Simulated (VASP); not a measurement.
Computed with PBE GGA, VASP's PBE PAW potentials (set 64) (plane waves; VASP).

The input files of a VASP run:

INCAR:
```
# general
SYSTEM  = As
PREC    = Accurate
ENCUT   = 400
LREAL   = F
LASPH   = T

# electronic loop
EDIFF   = 1E-6
NELM    = 100
ALGO    = Normal
LMAXMIX = 4

# smearing
ISMEAR  = 1
SIGMA   = 0.1

# functional
GGA     = PE

# ions
IBRION  = 2
NSW     = 40
ISIF    = 2
EDIFFG  = -0.01

# output
LWAVE   = F
LCHARG  = F
```

File POSCAR:
```
As
1
    3.6803640000    -1.8800000000     0.0000000000
    3.6803640000     1.8800000000     0.0000000000
    2.7200240000     0.0000000000     3.1114220000
As
2
Direct
  0.2300048629   0.2566006076   0.2270000000
  0.7730000000   0.7730000000   0.7730000000
```

**KPOINTS**
```
Automatic mesh
0
Gamma
9 9 9
0 0 0
```

POTCAR, in this order: As (PBE.64 set). Program: vasp_std.

The run wrote:

OSZICAR:
```
       N       E                     dE             d eps       ncg     rms          rms(c)
DAV:   1     0.250524219985E+02    0.25052E+02   -0.37754E+03  6578   0.751E+02
DAV:   2    -0.832006968325E+01   -0.33372E+02   -0.32338E+02 10225   0.112E+02
DAV:   3    -0.930179909790E+01   -0.98173E+00   -0.97795E+00  7572   0.231E+01
DAV:   4    -0.930664051603E+01   -0.48414E-02   -0.48391E-02  8216   0.172E+00
DAV:   5    -0.930665302296E+01   -0.12507E-04   -0.12506E-04  7448   0.755E-02    0.309E+00
DAV:   6    -0.930270683444E+01    0.39462E-02   -0.28823E-03  7062   0.488E-01    0.185E+00
DAV:   7    -0.930064271948E+01    0.20641E-02   -0.73657E-03  6652   0.772E-01    0.942E-02
DAV:   8    -0.930081072981E+01   -0.16801E-03   -0.20859E-04  7132   0.116E-01    0.163E-02
DAV:   9    -0.930083039529E+01   -0.19665E-04   -0.19287E-05  7759   0.383E-02    0.571E-03
DAV:  10    -0.930083091752E+01   -0.52223E-06   -0.25287E-06  6892   0.115E-02
   1 F= -.93008309E+01 E0= -.93006931E+01  d E =-.930083E+01
       N       E                     dE             d eps       ncg     rms          rms(c)
DAV:   1    -0.932559021775E+01   -0.24760E-01   -0.91062E-01  6856   0.589E+00    0.275E-01
DAV:   2    -0.932726211870E+01   -0.16719E-02   -0.24652E-02  7883   0.118E+00    0.833E-02
DAV:   3    -0.932718158081E+01    0.80538E-04   -0.31372E-04  7718   0.127E-01    0.381E-02
DAV:   4    -0.932717620535E+01    0.53755E-05   -0.57863E-05  7905   0.486E-02    0.106E-02
DAV:   5    -0.932717844559E+01   -0.22402E-05   -0.19532E-06  5757   0.120E-02    0.278E-03
DAV:   6    -0.932717861525E+01   -0.16966E-06   -0.20684E-07  3390   0.347E-03
   2 F= -.93271786E+01 E0= -.93271558E+01  d E =-.263477E-01
       N       E                     dE             d eps       ncg     rms          rms(c)
DAV:   1    -0.933167175702E+01   -0.44933E-02   -0.35056E-01  6878   0.371E+00    0.164E-01
DAV:   2    -0.933228296806E+01   -0.61121E-03   -0.97865E-03  7867   0.743E-01    0.469E-02
DAV:   3    -0.933225595569E+01    0.27012E-04   -0.14028E-04  7724   0.834E-02    0.223E-02
DAV:   4    -0.933225635174E+01   -0.39605E-06   -0.24506E-05  8244   0.319E-02    0.687E-03
DAV:   5    -0.933225780373E+01   -0.14520E-05   -0.13130E-06  4323   0.950E-03    0.183E-03
DAV:   6    -0.933225794628E+01   -0.14255E-06   -0.11477E-07  3328   0.286E-03
   3 F= -.93322579E+01 E0= -.93321998E+01  d E =-.314270E-01
       N       E                     dE             d eps       ncg     rms          rms(c)
DAV:   1    -0.933372351483E+01   -0.14657E-02   -0.76540E-02  6897   0.170E+00    0.553E-02
DAV:   2    -0.933390341510E+01   -0.17990E-03   -0.19527E-03  7203   0.335E-01    0.204E-02
DAV:   3    -0.933390301798E+01    0.39712E-06   -0.90317E-06  8260   0.261E-02
   4 F= -.93339030E+01 E0= -.93338528E+01  d E =-.164507E-02
       N       E                     dE             d eps       ncg     rms          rms(c)
DAV:   1    -0.933412718754E+01   -0.22377E-03   -0.33616E-02  6930   0.112E+00    0.373E-02
DAV:   2    -0.933420471791E+01   -0.77530E-04   -0.85047E-04  7207   0.221E-01    0.141E-02
DAV:   3    -0.933420470824E+01    0.96687E-08   -0.41063E-06  8261   0.177E-02
   5 F= -.93342047E+01 E0= -.93341563E+01  d E =-.194676E-02
       N       E                     dE             d eps       ncg     rms          rms(c)
DAV:   1    -0.933422975409E+01   -0.25036E-04   -0.19887E-03  6867   0.281E-01    0.124E-02
DAV:   2    -0.933423253737E+01   -0.27833E-05   -0.56201E-05  7903   0.564E-02    0.351E-03
DAV:   3    -0.933423188865E+01    0.64872E-06   -0.79127E-07  5911   0.631E-03
   6 F= -.93342319E+01 E0= -.93341850E+01  d E =-.271804E-04
```

### OUTCAR
```
------------------------ aborting loop because EDIFF is reached ----------------------------------------
  FORCE on cell =-STRESS in cart. coord.  units (eV):
  Direction    XX          YY          ZZ          XY          YZ          ZX
  --------------------------------------------------------------------------------------
  Total        0.4852927      0.8675687      0.8312025      0.0004210      0.0003098     -0.1167112
  in kB       18.0582986     32.2832267     30.9299984      0.0156656      0.0115270     -4.3429559
  external PRESSURE =      27.0905079 kB  Pullay stress =       0.0000000 kB
  volume of cell :       43.06
      direct lattice vectors                 reciprocal lattice vectors
     3.680364000 -1.880000000  0.000000000     0.135856127 -0.265957447 -0.118766251
     3.680364000  1.880000000  0.000000000     0.135856127  0.265957447 -0.118766251
     2.720024000  0.000000000  3.111422000     0.000000000  0.000000000  0.321396455
 POSITION                                       TOTAL-FORCE (eV/Angst)
 -----------------------------------------------------------------------------------
      2.36383      0.02496      0.71099        -0.001452      0.000357      0.000355
      7.83692      0.02504      2.40043         0.001452     -0.000357     -0.000355
 -----------------------------------------------------------------------------------
    total drift:                                0.000000      0.000000      0.000000
  FREE ENERGIE OF THE ION-ELECTRON SYSTEM (eV)
  ---------------------------------------------------
  free  energy   TOTEN  =        -9.3342318887 eV

  energy  without entropy=       -9.3340913131  energy(sigma->0) =       -9.33418503

 reached required accuracy - stopping structural energy minimisation
```
(Selected blocks of OUTCAR.)

**CONTCAR**
```
As
   1.00000000000000
     3.6803640000000000   -1.8799999999999999    0.0000000000000000
     3.6803640000000000    1.8799999999999999    0.0000000000000000
     2.7200240000000000    0.0000000000000000    3.1114220000000001
  As
     2
Direct
     0.2300598973293478    0.2433379633483905    0.2285112045915354
     0.7729449655706585    0.7862626442516121    0.7714887954084647
```

The compound is As in the a7 structure. In the starting cell atoms are displaced from their ideal sites. This run relaxes the ions in a fixed cell. The displaced start has only inversion symmetry, which two like atoms in a cell always keep, so symmetry didn't restrict how the atoms could move against each other.
